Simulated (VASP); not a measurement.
These are PBE GGA, VASP's PBE PAW potentials (set 64) (plane waves; VASP) values and carry that method's errors.

Input for VASP

### POSCAR
```
BiSi62
10.9370750
  0.9999999726   0.0000000000   0.0000000000
  0.0000000000   0.9999999726   0.0000000000
  0.0000000000   0.0000000000   0.9999999726
Si Bi
62 1
Cart
  0.4996344063   0.0003055107   0.0001738726
  0.6222434083   0.1280852586   0.1278473707
  0.7481963519   0.2518084072   0.0026479405
  0.8718437715   0.3777245980   0.1279456675
  0.7481984132   0.0028082870   0.2515308585
  0.8716523616   0.1282534859   0.3775136832
  0.9993321382   0.0006318920   0.0004157505
  0.1222587227   0.1266328455   0.1264140365
  0.2480979002   0.2499345489   0.0003492670
  0.3727482304   0.3766031114   0.1248807182
  0.4994490082   0.5006151718   0.0006764296
  0.6235404641   0.6271661180   0.1250532178
  0.7500915544   0.7518033940   0.0004456202
  0.8733823671   0.8777008592   0.1264296419
  0.2483282039   0.0004540278   0.2494962844
  0.3726785178   0.1250204393   0.3764339289
  0.4916977914   0.2495520983   0.2494526275
  0.7504071723   0.5081351288   0.2497366067
  0.8751179439   0.6273459473   0.3764656676
  0.4992769778   0.0006742051   0.5005218489
  0.6232771798   0.1249154625   0.6271832177
  0.7501815688   0.2496327218   0.5083290719
  0.8749390761   0.3765947309   0.6270887727
  0.7503024712   0.0005238925   0.7516429595
  0.8733332262   0.1266922330   0.8775202124
  0.9996192918   0.5002700713   0.0002461518
  0.1228503617   0.6266677483   0.1244205617
  0.2499057740   0.7500857849   0.9994092786
  0.3733249923   0.8771062660   0.1244084806
  0.9971424456   0.2517752521   0.2515859012
  0.1237860052   0.3755905391   0.3754913323
  0.2471858980   0.5007721164   0.2486729462
  0.3727105270   0.6272366745   0.3664892346
  0.4991943956   0.7527968209   0.2487447836
  0.6243869463   0.8762194694   0.3755097626
  0.9995132105   0.0004348329   0.5000488274
  0.1227777349   0.1245159633   0.6264436354
  0.2470469910   0.2488079944   0.5007059947
  0.3730647892   0.3664274436   0.6267859967
  0.6335736777   0.6269569210   0.6267739432
  0.7512654692   0.7529487213   0.5007213817
  0.8754534348   0.8772328932   0.6265615961
  0.2498813501   0.9994897709   0.7500126550
  0.3731105735   0.1246465294   0.8771830050
  0.4991496495   0.2486768982   0.7528556723
  0.6243854554   0.3756002781   0.8760587315
  0.7512690707   0.5008412519   0.7528207306
  0.8753526093   0.6268142409   0.8772076257
  0.9995771207   0.7517191899   0.2495142844
  0.1248000543   0.8752401994   0.3756690594
  0.9993052247   0.5006463682   0.5005554103
  0.1255174622   0.6248531014   0.6248799656
  0.2517675315   0.7480747642   0.4993353537
  0.3750000911   0.8743973378   0.6247254435
  0.9994845782   0.2496663470   0.7515153303
  0.1248115623   0.3761142569   0.8747743394
  0.2522756578   0.4994444841   0.7477689000
  0.3752331722   0.6249134464   0.8743587111
  0.5005454839   0.7478536602   0.7476938091
  0.6239304336   0.8751166323   0.8748491511
  0.0004820594   0.7501066483   0.7500699296
  0.1244545577   0.8755550982   0.8753899122
  0.5499641869   0.4500088237   0.4500031144
```

### KPOINTS
```
Automatic mesh
0
Gamma
1 1 1
0 0 0
```

**INCAR**
```
SYSTEM = BiSi62
PREC = Normal
ENCUT = 400
EDIFF = 1E-6
NELM = 100
ALGO = Fast
LREAL = Auto
LASPH = .TRUE.
ISMEAR = 0
SIGMA = 0.05
GGA = PE
LMAXMIX = 4
LWAVE = .TRUE.
LCHARG = .FALSE.
NELMIN = 4
ISYM = 0
ISPIN = 2
NUPDOWN = 1
MAGMOM = 63*0.0159
LORBIT = 11
LHYPERFINE = .TRUE.
```

POTCAR, in this order: Si Bi (PBE.64 set). Program: vasp_gam. Read from the step before: WAVECAR.

The resulting files:

**OSZICAR**
```
       N       E                     dE             d eps       ncg     rms          rms(c)
DAV:   1    -0.330945515809E+03   -0.33095E+03   -0.11627E-05   792   0.713E-03    0.360E-03
RMM:   2    -0.330945515011E+03    0.79754E-06   -0.33524E-06   470   0.310E-03    0.147E-03
RMM:   3    -0.330945515046E+03   -0.34339E-07   -0.10559E-06   403   0.176E-03    0.996E-04
RMM:   4    -0.330945515062E+03   -0.16767E-07   -0.31381E-07   364   0.938E-04
   1 F= -.33094552E+03 E0= -.33093146E+03  d E =-.281154E-01  mag=     1.0000
```

OUTCAR:
```
------------------------ aborting loop because EDIFF is reached ----------------------------------------
  FORCE on cell =-STRESS in cart. coord.  units (eV):
  Direction    XX          YY          ZZ          XY          YZ          ZX
  --------------------------------------------------------------------------------------
  Total        5.6375188      5.6500131      5.5750579      2.6928195     -2.4744021      2.4680187
  in kB        6.9039089      6.9192099      6.8274170      3.2977239     -3.0302421      3.0224247
  external PRESSURE =       6.8835119 kB  Pullay stress =       0.0000000 kB
  volume of cell :     1308.29
      direct lattice vectors                 reciprocal lattice vectors
    10.937074700  0.000000000  0.000000000     0.091432127  0.000000000  0.000000000
     0.000000000 10.937074700  0.000000000     0.000000000  0.091432127  0.000000000
     0.000000000  0.000000000 10.937074700     0.000000000  0.000000000  0.091432127
 POSITION                                       TOTAL-FORCE (eV/Angst)
 -----------------------------------------------------------------------------------
      5.46454      0.00334      0.00190         0.011903     -0.000755     -0.002132
      6.80552      1.40088      1.39828        -0.003615      0.006474      0.010285
      8.18308      2.75405      0.02896         0.000608     -0.001324     -0.005650
      9.53542      4.13120      1.39935        -0.005229      0.002252      0.009973
      8.18310      0.03071      2.75101        -0.001823     -0.009716      0.004252
      9.53333      1.40272      4.12890        -0.006507      0.011872      0.000458
     10.92977      0.00691      0.00455         0.009183     -0.006364     -0.003490
      1.33715      1.38499      1.38260        -0.007786      0.011096      0.013981
      2.71347      2.73355      0.00382         0.004801      0.004488     -0.005624
      4.07678      4.11894      1.36583        -0.006251      0.007410     -0.007543
      5.46251      5.47527      0.00740        -0.000988      0.004573     -0.005139
      6.81971      6.85936      1.36772        -0.015570      0.011412     -0.007177
      8.20381      8.22253      0.00487        -0.005184     -0.005461     -0.010485
      9.55225      9.59948      1.38277        -0.013909      0.008019      0.011259
      2.71598      0.00497      2.72876         0.001644     -0.003299      0.007422
      4.07601      1.36736      4.11709        -0.011157     -0.005607      0.008795
      5.37774      2.72937      2.72828        -0.004618      0.003801      0.005254
      8.20726      5.55751      2.73139        -0.001443      0.011494      0.000586
      9.57123      6.86133      4.11743        -0.000367      0.010671      0.005555
      5.46063      0.00737      5.47425        -0.001090     -0.005722      0.001296
      6.81683      1.36621      6.85955        -0.010175     -0.001765      0.008294
      8.20479      2.73025      5.55963         0.000836      0.003957      0.003129
      9.56927      4.11884      6.85852        -0.000064      0.017122      0.011174
      8.20611      0.00573      8.22078        -0.007853     -0.016643     -0.009596
      9.55171      1.38564      9.59750        -0.009602      0.012069      0.016541
     10.93291      5.47149      0.00269        -0.000837     -0.012273     -0.004204
      1.34362      6.85391      1.36080         0.002028     -0.005115     -0.002163
      2.73324      8.20374     10.93061         0.006160     -0.007835     -0.014137
      4.08308      9.59298      1.36066         0.005160     -0.000835      0.002736
     10.90582      2.75368      2.75161         0.010301     -0.000838      0.002564
      1.35386      4.10786      4.10678        -0.001248      0.008122      0.002264
      2.70349      5.47698      2.71975        -0.007110      0.000252      0.004127
      4.07636      6.86013      4.00832         0.006083     -0.006736      0.002231
      5.45973      8.23340      2.72054         0.002526      0.003667     -0.002088
      6.82897      9.58328      4.10698        -0.004610     -0.001525      0.002688
     10.93175      0.00476      5.46907         0.002366     -0.003410     -0.013026
      1.34283      1.36184      6.85146         0.000476      0.002461      0.005331
      2.70197      2.72123      5.47626         0.001634     -0.003406     -0.002458
      4.08024      4.00764      6.85521         0.004982      0.004091      0.002104
      6.92944      6.85707      6.85507        -0.007247     -0.002338      0.000910
      8.21665      8.23506      5.47643         0.000021      0.000339     -0.003690
      9.57490      9.59436      6.85275        -0.000729      0.000623      0.003347
      2.73297     10.93149      8.20294         0.006656     -0.004922     -0.011321
      4.08074      1.36327      9.59382         0.004150     -0.000212     -0.000637
      5.45924      2.71980      8.23404        -0.005165      0.002646      0.002936
      6.82895      4.10797      9.58152        -0.008378      0.008901     -0.002996
      8.21669      5.47774      8.23366         0.000558     -0.000944      0.003124
      9.57380      6.85551      9.59409        -0.001866     -0.002204     -0.000305
     10.93245      8.22161      2.72896         0.004962     -0.004410      0.007024
      1.36495      9.57257      4.10872         0.004361     -0.004129     -0.000029
     10.92948      5.47561      5.47461         0.005783     -0.000436      0.001685
      1.37279      6.83407      6.83436         0.011527      0.000847     -0.003299
      2.75360      8.18175      5.46127        -0.000086     -0.000961     -0.001435
      4.10140      9.56335      6.83267         0.001814     -0.011505     -0.001960
     10.93144      2.73062      8.21938         0.012868      0.004793     -0.008502
      1.36507      4.11359      9.56747         0.010019     -0.004007     -0.004052
      2.75916      5.46246      8.17840        -0.007406     -0.005881      0.001326
      4.10395      6.83473      9.56293         0.000210     -0.000469     -0.007816
      5.47450      8.17933      8.17758         0.010199      0.000872     -0.000185
      6.82397      9.57122      9.56829         0.002339     -0.006401     -0.006369
      0.00527      8.20397      8.20357         0.005528     -0.009245     -0.009807
      1.36117      9.57601      9.57421         0.000436     -0.001056      0.000556
      6.01500      4.92178      4.92172         0.005787     -0.006575     -0.005892
 -----------------------------------------------------------------------------------
    total drift:                               -0.078179      0.080061      0.048762
  FREE ENERGIE OF THE ION-ELECTRON SYSTEM (eV)
  ---------------------------------------------------
  free  energy   TOTEN  =      -330.9455150624 eV

  energy  without entropy=     -330.9173996736  energy(sigma->0) =     -330.93145737

 total charge

# of ion       s       p       d       tot
------------------------------------------
    1        0.744   0.935   0.000   1.679
    2        0.739   0.937   0.000   1.675
    3        0.738   0.946   0.000   1.684
    4        0.739   0.937   0.000   1.675
    5        0.738   0.945   0.000   1.683
    6        0.739   0.937   0.000   1.675
    7        0.739   0.942   0.000   1.681
    8        0.739   0.943   0.000   1.682
    9        0.744   0.937   0.000   1.681
   10        0.740   0.943   0.000   1.683
   11        0.739   0.945   0.000   1.684
   12        0.740   0.943   0.000   1.683
   13        0.744   0.937   0.000   1.681
   14        0.739   0.943   0.000   1.682
   15        0.744   0.937   0.000   1.681
   16        0.740   0.943   0.000   1.683
   17        0.768   0.888   0.000   1.656
   18        0.768   0.888   0.000   1.656
   19        0.740   0.943   0.000   1.683
   20        0.739   0.945   0.000   1.684
   21        0.740   0.943   0.000   1.683
...
```
(Selected blocks of OUTCAR.)

The supercell is sampled at Γ alone, which is coarse: total energies, pressure and levels can be off, energies of defects by several tenths of an eV.

The cell is a supercell with a defect, built from Si (diamond): Bi_Si-vac_Si, neutral. The smearing spreads its unpaired electron over two nearly degenerate spin-up levels, and the structure stays close to threefold symmetry. A Jahn–Teller distortion, which would split these levels and could lower the energy, is thus missing here.
